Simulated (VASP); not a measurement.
All values below come from PBE GGA, VASP's PBE PAW potentials (set 64) (plane waves; VASP).

VASP ran on this input.

File POSCAR:
```
Na
1
   -1.5954982017     1.5954982017     1.5954982017
    1.5954982017    -1.5954982017     1.5954982017
    1.5954982017     1.5954982017    -1.5954982017
Na
1
Direct
  0.0000000000   0.0000000000   0.0000000000
```

KPOINTS:
```
kpoints
0
G
 12 12 12
0 0 0
```

**INCAR**
```
SYSTEM = Na
PREC = Accurate; ENCUT = 480; LREAL = .FALSE.
LASPH = .TRUE.
EDIFF = 1E-7; NELM = 100; ALGO = Normal
ISMEAR = 1; SIGMA = 0.1
GGA = PE
IBRION = 2; NSW = 40; ISIF = 3
EDIFFG = -0.01; PSTRESS = 300
LWAVE = .FALSE.; LCHARG = .FALSE.
```

POTCAR, in this order: Na_pv (PBE.64 set). Program: vasp_std.

What VASP printed:

OSZICAR:
```
       N       E                     dE             d eps       ncg     rms          rms(c)
DAV:   1     0.172117065901E+02    0.17212E+02   -0.42702E+03  1008   0.105E+03
DAV:   2    -0.129508884478E+00   -0.17341E+02   -0.17341E+02  1106   0.132E+02
DAV:   3    -0.323313703282E+00   -0.19380E+00   -0.19380E+00  1169   0.191E+01
DAV:   4    -0.324271451166E+00   -0.95775E-03   -0.95775E-03  1295   0.128E+00
DAV:   5    -0.324278752765E+00   -0.73016E-05   -0.73018E-05  1197   0.894E-02    0.521E-01
DAV:   6    -0.318656084138E+00    0.56227E-02   -0.10897E-03  1393   0.537E-01    0.325E-01
DAV:   7    -0.314829762992E+00    0.38263E-02   -0.21440E-03  1435   0.700E-01    0.217E-02
DAV:   8    -0.314837007613E+00   -0.72446E-05   -0.47946E-05  1211   0.155E-01    0.372E-03
DAV:   9    -0.314837674577E+00   -0.66696E-06   -0.50427E-07  1148   0.102E-02    0.148E-03
DAV:  10    -0.314836853124E+00    0.82145E-06   -0.44173E-07  1113   0.142E-02    0.112E-04
DAV:  11    -0.314836933017E+00   -0.79894E-07   -0.25704E-09   560   0.100E-03
   1 F= 0.27271659E+01 E0= 0.27274062E+01  d E =0.272717E+01
```

OUTCAR:
```
------------------------ aborting loop because EDIFF is reached ----------------------------------------
  FORCE on cell =-STRESS in cart. coord.  units (eV):
  Direction    XX          YY          ZZ          XY          YZ          ZX
  --------------------------------------------------------------------------------------
  Total        3.0354348      3.0354348      3.0354348     -0.0000000     -0.0000000      0.0000000
  in kB      299.3522587    299.3522587    299.3522587     -0.0000000     -0.0000000      0.0000000
  external PRESSURE =      -0.6477413 kB  Pullay stress =     300.0000000 kB
  volume of cell :       16.25
      direct lattice vectors                 reciprocal lattice vectors
    -1.595498202  1.595498202  1.595498202     0.000000000  0.313381738  0.313381738
     1.595498202 -1.595498202  1.595498202     0.313381738  0.000000000  0.313381738
     1.595498202  1.595498202 -1.595498202     0.313381738  0.313381738  0.000000000
 POSITION                                       TOTAL-FORCE (eV/Angst)
 -----------------------------------------------------------------------------------
      0.00000      0.00000      0.00000         0.000000      0.000000      0.000000
 -----------------------------------------------------------------------------------
    total drift:                                0.000000     -0.000000      0.000000
  FREE ENERGIE OF THE ION-ELECTRON SYSTEM (eV)
  ---------------------------------------------------
  free  energy   TOTEN  =        -0.3148369330 eV

  energy  without entropy=       -0.3141161202  energy(sigma->0) =       -0.31459666
  enthalpy is  TOTEN    =         2.7271659460 eV   P V=        3.0420028791

 reached required accuracy - stopping structural energy minimisation
```
(Selected blocks of OUTCAR.)

### OUTCAR
```
 val. band max:        4.1752566239   @ k =   0.3333   0.0833   0.0833

 cond. band min:       4.3520357847   @ k =   0.3333   0.1667  -0.0000


 Fermi energy:         4.2015927379

 k-point     1 :       0.0000    0.0000    0.0000
  band No.  band energies     occupation
      1     -20.7711      2.00000
      2     -20.7711      2.00000
      3     -20.7711      2.00000
      4      -1.2822      2.00000
      5      22.2851      0.00000
      6      22.2851      0.00000
      7      22.2851      0.00000

 k-point     2 :       0.0833    0.0000    0.0000
  band No.  band energies     occupation
      1     -20.8052      2.00000
      2     -20.7802      2.00000
      3     -20.7716      2.00000
      4      -1.0555      2.00000
      5      20.0949      0.00000
      6      21.0613      0.00000
      7      22.1634      0.00000

 k-point     3 :       0.1667    0.0000    0.0000
  band No.  band energies     occupation
      1     -20.8967      2.00000
      2     -20.8049      2.00000
      3     -20.7728      2.00000
      4      -0.3898      2.00000
      5      16.7186      0.00000
      6      19.3912      0.00000
      7      21.5681      0.00000

 k-point     4 :       0.2500    0.0000    0.0000
  band No.  band energies     occupation
      1     -21.0179      2.00000
      2     -20.8384      2.00000
      3     -20.7744      2.00000
      4       0.6774      2.00000
      5      13.5828      0.00000
      6      18.0178      0.00000
      7      20.5984      0.00000

 k-point     5 :       0.3333    0.0000    0.0000
  band No.  band energies     occupation
      1     -21.1351      2.00000
      2     -20.8719      2.00000
      3     -20.7761      2.00000
      4       2.0969      2.00000
      5      10.7490      0.00000
      6      17.0213      0.00000
      7      19.9306      0.00000

 k-point     6 :       0.4167    0.0000    0.0000
  band No.  band energies     occupation
      1     -21.2185      2.00000
...
```

The compound is Na in the bcc structure. It was relaxed first under an external pressure of 30 GPa.
